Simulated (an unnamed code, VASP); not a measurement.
**BC2NCl2F2 (F-CC-F chair under Cl-BN-Cl chair, AC): VASP beside the unnamed code**

One calculation is typed for both programs; each brings its own data sets and cutoff. How far apart do they land? The cell is taken from a series of runs on this material, whose earlier steps may have relaxed or scaled it; both programs get it as it stands.

Program: the unnamed code. Level of theory: plane waves, with VASP 6.6.1 beside it; single point at PBE with D3(BJ). Results are calculated unless marked as measured.

**1. The structure**

The cell holds 8 atoms: 2 F, 2 C, 2 Cl, 1 N and 1 B. Cell: a = 2.533 Å, b = 2.533 Å, c = 51.373 Å, α = 90.0°, β = 90.0°, γ = 120.0°. Vacuum lies along c.

**2. The unnamed code: relaxation, PBE with D3(BJ)**

The unnamed code runs on its default PAW (the set named soft_2) files.

This run makes the geometry at which the two programs are then compared.

The input, input.yaml:

```yaml
crystal:
  lattice:
    - [2.53275, 0.0, 0.0]
    - [-1.266375, 2.1934258414, 0.0]
    - [0.0, 0.0, 51.3733333339]
  atoms:
    - { symbol: F, position: [0.6666666667, 0.3333333333, 0.4009862445] }
    - { symbol: C, position: [0.6666666667, 0.3333333333, 0.4268751622] }
    - { symbol: C, position: [0.3333333333, 0.6666666667, 0.436737607] }
    - { symbol: F, position: [0.3333333333, 0.6666666667, 0.4626265248] }
    - { symbol: Cl, position: [0.3333333333, 0.6666666667, 0.5190760447] }
    - { symbol: "N", position: [0.3333333333, 0.6666666667, 0.552751103] }
    - { symbol: B, position: [0.0, 0.0, 0.5628082014] }
    - { symbol: Cl, position: [0.0, 0.0, 0.5990137555] }
  periodic: [true, true, false]
kpoints:
  mp_grid: { grid: [18, 18, 1] }
hamiltonian:
  xc: pbe
  dispersion: d3bj
scf:
  occupations: { method: fermi_dirac, width: 0.05 }
  convergence: { dr2_threshold: 1.0e-09 }
relax:
  f_tol: 0.004
  max_steps: 90
  cell: {}
output:
  write_potential: true
  write_density: true
  volumetric_format: npy
```

Launch:

```console
dft run input.yaml --threads 4 --pin off --max-ram 6144MiB --backend cpu --events-out ev --progress --plain --runs-dir out
```

Numbers of over 12 decimals in the logs are rounded to 6 here.

The program printed:

```text
Warning: relax.cell: scf.convergence.dr2_threshold = 1e-9 eV is looser than the 1.96577884841e-10 eV advised for a relaxation that steers and ends on the stress (1e-10 eV for each atom of the cell: 8, times the square of relax.cell.stress_2d_tol = 0.05 N/m over 20.2 Å (the atoms' height at the walk's start and 5 Å past either face), 2.479e-2 GPa, over a crystal's default 0.05). What an SCF threshold leaves in a stress goes as its square root, and in the free energy as the threshold itself, and one threshold admits the most on a small cell: [figures from the program's tests cut] Set scf.convergence.dr2_threshold to 1.96577884841e-10 eV or tighter. [rest of the remark cut]
Engine: dft, x86_64-unknown-linux-gnu
Pseudopotentials: kind: paw
Pseudopotential: F, paw, valence charge 7, recommended cutoff 420 eV (normal), F.paw
Pseudopotential: C, paw, valence charge 4, recommended cutoff 420 eV (normal), C.paw
Pseudopotential: Cl, paw, valence charge 7, recommended cutoff 420 eV (normal), Cl.paw
Pseudopotential: N, paw, valence charge 5, recommended cutoff 420 eV (normal), N.paw
Pseudopotential: B, paw, valence charge 3, recommended cutoff 420 eV (normal), B.paw
Functional definition: PBE
  parameter kappa = 0.804
  parameter beta = 0.066725
  exchange = pbe_x(kappa = kappa, mu = beta*pi^2/3)
  correlation = pbe_c(beta = beta)
Crystal: 8 atoms, lattice volume = 285.399 Å³
Basis set: ecut = 420 eV, 5661 PW (Γ), exchange–correlation on 36×36×720 points (8 copies of the dense FFT grid, shifted against one another)
Bands: 30, of which v1, the nominal top of the filled ones, is band 22 counted from 1 (21 counted from 0)
Symmetry: 6 space group operations
Space group: P3m1 (ITA 156), of the structure as read, at distance tolerance 6.6e-5 Å
k-points: 37 of 324 (time reversal used)
Non-local potential: F, projectors of the file, l = 0: 2, l = 1: 2, l = 2: 1
Non-local potential: C, projectors of the file, l = 0: 2, l = 1: 2, l = 2: 1
Non-local potential: Cl, projectors of the file, l = 0: 2, l = 1: 2, l = 2: 2
Non-local potential: N, projectors of the file, l = 0: 2, l = 1: 2, l = 2: 1
Non-local potential: B, projectors of the file, l = 0: 2, l = 1: 2, l = 2: 1
PAW form: soft (Blöchl's): semilocal exchange-correlation on the pseudo side does not see the compensation charge
PAW one-centre angular grid: F, 110 points (default); XC on 64 Gauss nodes
PAW one-centre angular grid: C, 110 points (default); XC on 64 Gauss nodes
PAW one-centre angular grid: Cl, 110 points (default); XC on 64 Gauss nodes
PAW one-centre angular grid: N, 110 points (default); XC on 64 Gauss nodes
PAW one-centre angular grid: B, 110 points (default); XC on 64 Gauss nodes
Initial density: superposition of atomic densities (neutral atoms: chi_scale 0, normalization atom), corrected by the library's trained network
Initial wavefunctions: pseudopotential atomic-orbital guess
Functional: x = pbe(κ = 0.804, μ = 0.219515), c = pbe(β = 0.066725)
SCF iter   1: F=—  HF=-4813.397272 eV  |F-HF|=—  |Δ(HF+E_count)|=         —  Δρ=1.34e-2  dr2=4.69e0  ethr=1.77e-3  ⟨swp⟩=14.9  Hψ=9960  notcnv=0  defer=52
preconditioner: auto → LDOS  [metal: Δε(μ)=0.043 eV  Ē_g=15.970 eV  σ=0.050 eV  W_gap=0.21  n_scr=32 (ndim 8)  ℏωp=14.6 eV  f_vac=0.736  D(μ)=1.19/eV (n_scr^D=14)  β→1.0]
SCF iter   2: F=—  HF=-4813.086186 eV  |F-HF|=—  |Δ(HF+E_count)|=   3.11e-1  Δρ=7.93e-3  dr2=4.29e-1  ethr=1.77e-3  ⟨swp⟩=4.9  Hψ=2602  notcnv=0  defer=87
SCF iter   3: F=—  HF=-4813.054959 eV  |F-HF|=—  |Δ(HF+E_count)|=   3.12e-2  Δρ=4.46e-3  dr2=7.50e-2  ethr=9.75e-4  ⟨swp⟩=4.6  Hψ=2842  notcnv=0  defer=83
SCF iter   4: F=—  HF=-4813.039630 eV  |F-HF|=—  |Δ(HF+E_count)|=   1.53e-2  Δρ=9.06e-4  dr2=1.45e-2  ethr=1.70e-4  ⟨swp⟩=4.1  Hψ=2428  notcnv=0  defer=88
SCF iter   5: F=—  HF=-4813.037478 eV  |F-HF|=—  |Δ(HF+E_count)|=   2.15e-3  Δρ=7.62e-4  dr2=3.05e-3  ethr=3.29e-5  ⟨swp⟩=3.7  Hψ=2299  notcnv=0  defer=85
SCF iter   6: F=—  HF=-4813.037019 eV  |F-HF|=—  |Δ(HF+E_count)|=   4.59e-4  Δρ=2.77e-4  dr2=1.19e-3  ethr=6.93e-6  ⟨swp⟩=2.8  Hψ=2102  notcnv=0  defer=83
SCF iter   7: F=—  HF=-4813.037018 eV  |F-HF|=—  |Δ(HF+E_count)|=   1.51e-6  Δρ=1.03e-4  dr2=9.27e-5  ethr=2.71e-6  ⟨swp⟩=2.7  Hψ=1726  notcnv=0  defer=83
SCF iter   8: F=—  HF=-4813.037127 eV  |F-HF|=—  |Δ(HF+E_count)|=   1.09e-4  Δρ=4.93e-5  dr2=2.09e-5  ethr=2.11e-7  ⟨swp⟩=3.1  Hψ=2154  notcnv=0  defer=83
[...]
preconditioner: auto → LDOS  [metal: Δε(μ)=0.112 eV  Ē_g=13.460 eV  σ=0.050 eV  W_gap=0.46  n_scr=30 (ndim 8)  ℏωp=12.6 eV  f_vac=0.740  D(μ)=0.52/eV (n_scr^D=8)  β→1.0]
SCF iter   2: F=—  HF=-4815.066173 eV  |F-HF|=—  |Δ(HF+E_count)|=   1.95e-5  Δρ=6.08e-6  dr2=2.67e-7  ethr=2.38e-10  ⟨swp⟩=5.4  Hψ=4523  notcnv=0  defer=1
SCF iter   3: F=—  HF=-4815.066173 eV  |F-HF|=—  |Δ(HF+E_count)|=   4.12e-9  Δρ=2.63e-6  dr2=3.34e-8  ethr=2.38e-10  ⟨swp⟩=2.1  Hψ=1599  notcnv=0  defer=1
SCF iter   4: F=—  HF=-4815.066171 eV  |F-HF|=—  |Δ(HF+E_count)|=   2.72e-6  Δρ=1.90e-6  dr2=2.15e-8  ethr=7.60e-11  ⟨swp⟩=2.9  Hψ=1901  notcnv=0  defer=1
SCF iter   5: F=—  HF=-4815.066173 eV  |F-HF|=—  |Δ(HF+E_count)|=   2.33e-6  Δρ=5.91e-7  dr2=1.90e-9  ethr=4.89e-11  ⟨swp⟩=2.6  Hψ=1878  notcnv=0  defer=1
iter 6 met the thresholds in force, and the SCF goes on: an eigenvalue changes by 2.94 meV, over its tolerance of 1.05 meV (output.eigenvalues, Limitations)
SCF iter   6: F=-4815.066173 eV  HF=-4815.066173 eV  |F-HF|=4.61e-7  |Δ(HF+E_count)|=   6.75e-8  Δρ=2.13e-7  dr2=1.56e-10  ethr=2.27e-12  ⟨swp⟩=19.2  Hψ=10077  notcnv=0
iter 7 met the thresholds in force, and the SCF goes on: an eigenvalue changes by 6.73 meV, over its tolerance of 1.03 meV (output.eigenvalues, Limitations)
SCF iter   7: F=-4815.066173 eV  HF=-4815.066173 eV  |F-HF|=1.39e-7  |Δ(HF+E_count)|=   3.23e-7  Δρ=7.83e-8  dr2=1.85e-11  ethr=1.00e-12  ⟨swp⟩=10.1  Hψ=7552  notcnv=0
Mixer restart at iter 7: flushing history
SCF iter   8: F=-4815.066173 eV  HF=-4815.066173 eV  |F-HF|=1.16e-10  |Δ(HF+E_count)|=   1.39e-7  Δρ=1.44e-7  dr2=4.50e-10  ethr=1.00e-12  ⟨swp⟩=10.2  Hψ=7666  notcnv=0
SCF 19 converged in 8 iterations: F = -4815.066173 eV  dr2 = 4.50e-10
relax step  19: F+E_penalty+E_count = -4815.06617325 eV  Δ(F+E_penalty+E_count) = -1.546e-4 eV  max|allowed force component| = 2.267e-3 eV/Å  Δτ_max = 0.0000 Å  P = +0.004 N/m  Ω = 349.177 Å³  fix = [c, alpha, beta]  reactions: c +0.000 N/m  stress off target by 3.59e-3 N/m on what of the cell is left free  SCF on the basis re-selected at this cell (its energy is not comparable with the rows above)  (8 SCF iters)
basis re-selected at this cell: Δ(F+E_penalty+E_count) = -1.546e-4 eV, ΔP = +0.001 N/m vs the last step (what re-selecting the basis moved, of the pressure what is left beyond the Pulay correction that the steps carried, after the strain that the cell walked since its last selection, with what the two solves' SCF thresholds leave and, on support functions, any second-order correction that the steps lacked; it is no m [...]
WARN: The output density's exchange-correlation potential varies sharply where the density is thin. Do not read a vacuum level from v_tot or v_xc, or from such a field of the output density. On a cell that repeats whose density bears no net charge and no dipole along the vacuum's axis use v_es (v_loc + v_h of the components); under efield.dipole_correction with no amplitude use v_es + v_field, which holds any externa [...]
SCF converged after 8 iterations
an eigenvalue changed by more than its tolerance at an iteration that met the thresholds in force, so the SCF went on 2 times, its first undamped step at iteration 7: the last check found none over its tolerance
Free energy (F): -4815.066173 eV
Harris-Foulkes:  -4815.066173 eV  (|F-HF|=1.16e-10)
Internal energy: -4815.061806 eV  (E = F + TS)
E sigma→0 (E₀):  -4815.063990 eV
Entropy (-TS):   -0.004367 eV (-0.546 meV/atom)
Fermi energy:    -4.400331 eV
--- Per-component energies (eV) ---
  E_band       = -664.153214
  E_kinetic    = 1088.445497
  E_local      = -224890.128296  (includes V_loc(G=0)·N_el)
  E_nonlocal   = 312.634828
  E_hartree    = 111830.605658
  E_xc         = -558.930931
  E_vxc        = -678.308431  (∫ρ·V_xc dr)
  E_paw        = -2121.555151  (= ΣΔE_a)
  E_vpaw       = -158.017487  (= ΣTr[D̂ρ^β])
  E_aug_tail   = 0.004344  (compensation charges beyond the density's cutoff)
  E_ewald      = 109524.916017
  E_disp       = -1.053773  (pairwise vdW)
  E_smearing   = -0.004367  (= −TS)
  E_closure    = -0.000000  (closes the sum)
  Σ components = -4815.066173   (vs F -4815.066173, Δ=0.00e0)
--- Forces (eV/Å), atoms counted from 1 ---
  atom   1  F     -0.00000000    -0.00000000     0.00049715
  atom   2  C      0.00000000     0.00000000    -0.00082032
  atom   3  C     -0.00000000    -0.00000000     0.00148034
  atom   4  F      0.00000000     0.00000000    -0.00118099
  atom   5  Cl    -0.00000000    -0.00000000     0.00099317
  atom   6  N     -0.00000000    -0.00000000    -0.00004086
  atom   7  B     -0.00000000    -0.00000000    -0.00226738
  atom   8  Cl     0.00000000     0.00000000     0.00133267
  max |Σ_I F_I| component: 6.22e-6 eV/Å
--- 2D stress c σ (N/m, compression-positive) ---
        0.003589       0.000000       0.000000
        0.000000       0.003589       0.000000
        0.000000       0.000000       0.000000
  P = ½ c Tr σ = 0.0036 N/m
--- Band table (eV; the first three rows and the last of 37) ---
  k-point 0: bands = [... 18 lower, -4.9673, -4.9673, -4.6665, -4.3349, -4.3349, -4.0121, -1.5504, -1.0526, ... 4 higher]
  k-point 1: bands = [... 18 lower, -5.2707, -5.0232, -4.5918, -4.4941, -4.3817, -3.9025, -1.3400, -1.0270, ... 4 higher]
  k-point 2: bands = [... 18 lower, -5.9803, -5.2695, -5.1812, -4.5149, -4.1766, -3.6455, -0.9675, -0.8900, ... 4 higher]
  k-point 36: bands = [... 18 lower, -10.0987, -9.2613, -9.0447, -9.0192, -2.6748, 0.7931, 1.2585, 1.4574, ... 4 higher]
  the weakly bound empty levels are not read free of the cell's end (no_gap_told)
--- Relaxed structure (16 steps of the walk, 16 accepted, 3 SCFs on fresh bases) ---
  F+E_penalty+E_count = -4815.06617325 eV   max|allowed force component| = 2.267e-3 eV/Å   (the final SCF, on the basis selected at the relaxed cell)
  cell:  # Å, volume = 349.1773 Å³
    - [2.801488, 1.989064242985434e-17, 0]
    - [-1.400744, 2.426160, 0]
    - [0, 0, 51.3733333339]
  atoms:
    - { symbol: F, position: [0.666667, 0.333333, 0.398987] }
    - { symbol: C, position: [0.666667, 0.333333, 0.425571] }
    - { symbol: C, position: [0.333333, 0.666667, 0.434982] }
    - { symbol: F, position: [0.333333, 0.666667, 0.461732] }
    - { symbol: Cl, position: [0.333333, 0.666667, 0.520362] }
    - { symbol: N, position: [0.333333, 0.666667, 0.555112] }
    - { symbol: B, position: [-2.1720710292434642e-17, -2.3129646347435056e-17, 0.564951] }
    - { symbol: Cl, position: [-1.8751023413054954e-17, -2.312964634743488e-17, 0.599178] }
```

Wall time 1.8 min (4 threads of Intel Xeon Platinum 8559C (Emerald Rapids), shared host); peak memory 0.9 GiB.

(Part 1 of 2 ends here.)

[Lines on the potential files, build, host, timing and source positions are cut from VASP's logs without a mark.]

[Logs are printed without paths, hosts, clocks, repeated set-up lines and the standing remarks that a program may print on its own settings, such as how far it seeks lower states.]

[Hosts, paths, dates, database ids (printed as entryN), source tags and the programs' standing remarks are cut or masked in the printed files.]
